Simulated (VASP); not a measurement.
Level of theory: PBE GGA, VASP's PBE PAW potentials (set 64) (plane waves; VASP 6.6.1).

Input for VASP

**POSCAR**
```
Te
1.0
  2.1980610000  -3.9243150000   0.0000000000
  2.1980610000   3.9243150000   0.0000000000
  0.0000000000   0.0000000000   5.9641020000
Te
3
Direct
  0.0000000000   0.2630000000   0.6666670000
  0.7370000000   0.7370000000   0.0000000000
  0.2763000000   0.0133000000   0.3333330000
```

### INCAR
```
ALGO=Normal
EDIFF=1E-6
ENCUT=250
GGA=PE
ISIF=2
ISMEAR=0
LASPH=.TRUE.
LCHARG=.FALSE.
LMAXMIX=4
LREAL=.FALSE.
LWAVE=.FALSE.
NELM=100
PREC=Accurate
SIGMA=0.05
SYSTEM=Te
```

### KPOINTS
```
kpoints
0
G
5 5 4
0 0 0
```

POTCAR, in this order: Te (PBE.64 set). Program: vasp_std.

What VASP printed:

**OSZICAR**
```
       N       E                     dE             d eps       ncg     rms          rms(c)
DAV:   1     0.513418720973E+02    0.51342E+02   -0.42791E+03  1334   0.606E+02
DAV:   2    -0.607261850639E+01   -0.57414E+02   -0.55173E+02  1767   0.124E+02
DAV:   3    -0.936497097550E+01   -0.32924E+01   -0.32768E+01  1506   0.342E+01
DAV:   4    -0.942433702558E+01   -0.59366E-01   -0.59356E-01  1821   0.556E+00
DAV:   5    -0.942497878493E+01   -0.64176E-03   -0.64176E-03  1486   0.448E-01    0.121E+01
DAV:   6    -0.940801909132E+01    0.16960E-01   -0.20165E-02  1456   0.965E-01    0.769E+00
DAV:   7    -0.940563479572E+01    0.23843E-02   -0.42789E-02  1386   0.144E+00    0.288E-01
DAV:   8    -0.940496007684E+01    0.67472E-03   -0.78129E-03  1341   0.560E-01    0.171E-01
DAV:   9    -0.940499255948E+01   -0.32483E-04   -0.20396E-04  1661   0.106E-01    0.112E-01
DAV:  10    -0.940503635324E+01   -0.43794E-04   -0.54957E-05  1362   0.531E-02    0.287E-02
DAV:  11    -0.940503061384E+01    0.57394E-05   -0.20115E-05  1376   0.302E-02    0.137E-02
DAV:  12    -0.940503086962E+01   -0.25578E-06   -0.17250E-06   873   0.855E-03
   1 F= -.94050309E+01 E0= -.94050309E+01  d E =-.187995E-11
```

### OUTCAR
```
------------------------ aborting loop because EDIFF is reached ----------------------------------------
  FORCE on cell =-STRESS in cart. coord.  units (eV):
  Direction    XX          YY          ZZ          XY          YZ          ZX
  --------------------------------------------------------------------------------------
  Total        1.1083811      0.4747637      0.9355256      0.1333335     -0.3514991     -0.1934798
  in kB       17.2592143      7.3928075     14.5675870      2.0762101     -5.4733863     -3.0127803
  external PRESSURE =      13.0732029 kB  Pullay stress =       0.0000000 kB
  volume of cell :      102.89
      direct lattice vectors                 reciprocal lattice vectors
     2.198061000 -3.924315000  0.000000000     0.227473214 -0.127410771  0.000000000
     2.198061000  3.924315000  0.000000000     0.227473214  0.127410771  0.000000000
     0.000000000  0.000000000  5.964102000     0.000000000  0.000000000  0.167669835
 POSITION                                       TOTAL-FORCE (eV/Angst)
 -----------------------------------------------------------------------------------
      0.57809      1.03209      3.97607         0.231382      0.142577     -0.086839
      3.23994      0.00000      0.00000        -0.229747     -0.021324      0.049356
      0.63656     -1.03209      1.98803        -0.001635     -0.121253      0.037483
 -----------------------------------------------------------------------------------
    total drift:                               -0.000080      0.000060      0.000018
  FREE ENERGIE OF THE ION-ELECTRON SYSTEM (eV)
  ---------------------------------------------------
  free  energy   TOTEN  =        -9.4050308696 eV

  energy  without entropy=       -9.4050308696  energy(sigma->0) =       -9.40503087
```
(Selected blocks of OUTCAR.)

Too low a cut-off gives the stress a Pulay error, which pulls relaxed volumes low. One run alone doesn't show how large it is here.

The compound is Te in the trig structure. The cell was not relaxed at this level. It is strained away from the hexagonal shape of trigonal Te (the angle between the first two lattice vectors is 121.49°), and atoms are displaced from their ideal sites, so the stress and forces are not those of the ideal crystal. The run is one of a series of settings (ENCUT = 250 against the base run), some of them coarse on purpose.
